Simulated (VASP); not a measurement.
Calculation: PBEsol GGA, VASP's PBE PAW potentials (set 64) (plane waves; VASP).

Input for VASP

**INCAR**
```
SYSTEM = Nb
PREC = Accurate; ENCUT = 400; LREAL = F
LASPH = T; ICHARG = 11
EDIFF = 1E-7; NELM = 100; ALGO = Normal
LMAXMIX = 4
ISMEAR = 0; SIGMA = 0.05
GGA = PS
LWAVE = F; LCHARG = F; LORBIT = 11
```

**POSCAR**
```
Nb
1
   -1.6332557465     1.6332557465     1.6332557465
    1.6332557465    -1.6332557465     1.6332557465
    1.6332557465     1.6332557465    -1.6332557465
Nb
1
Direct
  0.0000000000   0.0000000000   0.0000000000
```

### KPOINTS
```
k-points along high-symmetry lines
15
Line-mode
Reciprocal
  0.000000   0.000000   0.000000 ! GAMMA
  0.500000  -0.500000   0.500000 ! H

  0.500000  -0.500000   0.500000 ! H
  0.000000   0.000000   0.500000 ! N

  0.000000   0.000000   0.500000 ! N
  0.000000   0.000000   0.000000 ! GAMMA

  0.000000   0.000000   0.000000 ! GAMMA
  0.250000   0.250000   0.250000 ! P

  0.250000   0.250000   0.250000 ! P
  0.500000  -0.500000   0.500000 ! H

  0.250000   0.250000   0.250000 ! P
  0.000000   0.000000   0.500000 ! N
```

POTCAR, in this order: Nb_sv (PBE.64 set). Program: vasp_std. Read from the step before: CHGCAR.

The run wrote:

**OUTCAR**
```
 ion  position               nearest neighbor table
   1  0.000  0.000  0.000-
  LATTYP: Found a body centered cubic cell.
 ALAT       =     3.2665114930
 Subroutine PRICEL returns:
 Original cell was already a primitive cell.
 Subroutine GETGRP returns: Found 48 space group operations
The static configuration has the point symmetry O_h .
The dynamic configuration has the point symmetry O_h .
 Subroutine INISYM returns: Found 48 space group operations
   k-points           NKPTS =     90   k-points in BZ     NKDIM =     90   number of bands    NBANDS=     10
   number of dos      NEDOS =    301   number of ions     NIONS =      1
   total plane-waves  NPLWV =   5832
   dimension x,y,z NGX =    18 NGY =   18 NGZ =   18
   dimension x,y,z NGXF=    36 NGYF=   36 NGZF=   36
   ions per type =               1
   PREC   = accura    normal or accurate (medium, high low for compatibility)
   ISTART =      0    job   : 0-new  1-cont  2-samecut
   ICHARG =     11    charge: 1-file 2-atom 10-const
   ISPIN  =      1    spin polarized calculation?
   LNONCOLLINEAR =      F non collinear calculations
   LSORBIT =      F    spin-orbit coupling
   INIWAV =      1    electr: 0-lowe 1-rand  2-diag
   ENCUT  =  400.0 eV  29.40 Ry    5.42 a.u.   4.61  4.61  4.61*2*pi/ulx,y,z
   NELM   =    100;   NELMIN=  2; NELMDL= -5     # of ELM steps
   EDIFF  = 0.1E-06   stopping-criterion for ELM
   LREAL  =      F    real-space projection
   NLSPLINE    = F    spline interpolate recip. space projectors
   LMAXMIX     =    4 max onsite mixed and CHGCAR
   VOSKOWN=      0    Vosko Wilk Nusair interpolation
   EDIFFG = 0.1E-05   stopping-criterion for IOM
   NSW    =      0    number of steps for IOM
   NBLOCK =      1;   KBLOCK =      1    inner block; outer block
   IBRION =     -1    ionic relax: 0-MD 1-quasi-New 2-CG
   NFREE  =      0    steps in history (QN), initial steepest desc. (CG)
   ISIF   =      2    stress and relaxation
   ISYM   =      2    0-nonsym 1-usesym 2-fastsym
   TEIN   =    0.0    initial temperature
   TEBEG  =    0.0;   TEEND  =   0.0 temperature during run
   SMASS  =  -3.00    Nose mass-parameter (am)
   PSTRESS=    0.0 pullay stress
   NELECT =      13.0000    total number of electrons
   EFERMI =   0.00;   METHOD = LEGACY
   ISMEAR =     0;   SIGMA  =   0.05  broadening in eV -4-tet -1-fermi 0-gaus
   IALGO  =     38    algorithm
   LDIAG  =      T    sub-space diagonalisation (order eigenvalues)
   IMIX   =      4    mixing-type and parameters
     AMIX     =   0.40;   BMIX     =  1.00
     AMIX_MAG =   1.60;   BMIX_MAG =  1.00
     AMIN     =   0.10
   GGA     = PS    functional components
   VOSKOWN =     0    Vosko Wilk Nusair interpolation
   LHFCALC =     F    Hartree Fock is set to
   LHFONE  =     F    Hartree Fock one center treatment
   AEXX    =    0.0000 exact exchange contribution
   IVDW    =     0    specifies the selected vdW correction
   LEPSILON=     F    determine dielectric tensor
   LRPA    =     F    only Hartree local field effects (RPA)
  energy-cutoff  :      400.00
  volume of cell :       17.43
      direct lattice vectors                 reciprocal lattice vectors
    -1.633255746  1.633255746  1.633255746     0.000000000  0.306136991  0.306136991
     1.633255746 -1.633255746  1.633255746     0.306136991  0.000000000  0.306136991
     1.633255746  1.633255746 -1.633255746     0.306136991  0.306136991  0.000000000
 k-point     1 :   0.0000 0.0000 0.0000  plane waves:     321
 k-point     2 :   0.0357-0.0357 0.0357  plane waves:     321
 k-point     3 :   0.0714-0.0714 0.0714  plane waves:     321
 k-point     4 :   0.1071-0.1071 0.1071  plane waves:     329
 k-point     5 :   0.1429-0.1429 0.1429  plane waves:     325
 k-point     6 :   0.1786-0.1786 0.1786  plane waves:     317
 k-point     7 :   0.2143-0.2143 0.2143  plane waves:     309
 k-point     8 :   0.2500-0.2500 0.2500  plane waves:     321
 k-point     9 :   0.2857-0.2857 0.2857  plane waves:     317
 k-point    10 :   0.3214-0.3214 0.3214  plane waves:     321
 k-point    11 :   0.3571-0.3571 0.3571  plane waves:     322
...
```

### OSZICAR
```
       N       E                     dE             d eps       ncg     rms          rms(c)
DAV:   1     0.965265156917E+02    0.96527E+02   -0.67916E+03  1832   0.108E+03
DAV:   2    -0.775435813906E+01   -0.10428E+03   -0.10142E+03  1956   0.388E+02
DAV:   3    -0.116253671161E+02   -0.38710E+01   -0.37000E+01  2630   0.634E+01
DAV:   4    -0.118083378865E+02   -0.18297E+00   -0.18036E+00  2484   0.124E+01
DAV:   5    -0.118152670144E+02   -0.69291E-02   -0.69192E-02  2656   0.175E+00
DAV:   6    -0.118154357818E+02   -0.16877E-03   -0.16869E-03  2594   0.237E-01
DAV:   7    -0.118154376011E+02   -0.18193E-05   -0.18185E-05  2576   0.246E-02
DAV:   8    -0.118154376540E+02   -0.52862E-07   -0.54352E-07  2358   0.325E-03
   1 F= -.11815438E+02 E0= -.11812492E+02  d E =-.589084E-02
```

File OUTCAR:
```
 val. band max:       11.8707304583   @ k =   0.0000   0.0000   0.0000

 cond. band min:      11.9062684422   @ k =   0.1786  -0.1786   0.1786



 k-point     1 :       0.0000    0.0000    0.0000
  band No.  band energies     occupation
      1     -42.7089      2.00000
      2     -17.9547      2.00000
      3     -17.9547      2.00000
      4     -17.9547      2.00000
      5       5.5029      2.00000
      6      11.8707      1.18629
      7      11.8707      1.18629
      8      11.8707      1.18628
      9      14.8931      0.00000
     10      14.8931      0.00000

 k-point     2 :       0.0357   -0.0357    0.0357
  band No.  band energies     occupation
      1     -42.7020      2.00000
      2     -17.9838      2.00000
      3     -17.9671      2.00000
      4     -17.9671      2.00000
      5       5.6138      2.00000
      6      11.8577      1.45400
      7      11.8577      1.45400
      8      11.9200      0.24661
      9      14.7181      0.00000
     10      14.9510      0.00000

 k-point     3 :       0.0714   -0.0714    0.0714
  band No.  band energies     occupation
      1     -42.6818      2.00000
      2     -18.0668      2.00000
      3     -18.0039      2.00000
      4     -18.0039      2.00000
      5       5.9367      2.00000
      6      11.8293      1.84070
      7      11.8293      1.84069
      8      12.0671      0.00000
      9      14.2365      0.00000
     10      15.1190      0.00000

 k-point     4 :       0.1071   -0.1071    0.1071
  band No.  band energies     occupation
      1     -42.6495      2.00000
      2     -18.1925      2.00000
      3     -18.0636      2.00000
      4     -18.0636      2.00000
      5       6.4426      2.00000
      6      11.8125      1.94033
      7      11.8125      1.94033
      8      12.3097      0.00000
      9      13.5453      0.00000
     10      15.3765      0.00000

 k-point     5 :       0.1429   -0.1429    0.1429
  band No.  band energies     occupation
...
```

The density is held fixed in this step, so its total energy and stress have no physical meaning. Niobium is a metal: the "val. band max" and "cond. band min" above are only levels on either side of this run's own Fermi level, not the edges of a gap. That Fermi level and the occupations come from filling the points on this path, not a regular mesh, so they aren't the crystal's: in niobium the threefold level at Γ, partly filled here, lies above the true Fermi level and is empty. Take the Fermi level from the self-consistent run on a regular mesh.

The structure comes from a measured Nb entry (Im-3m) of the Crystallography Open Database, whose conditions weren't checked. It was relaxed first.
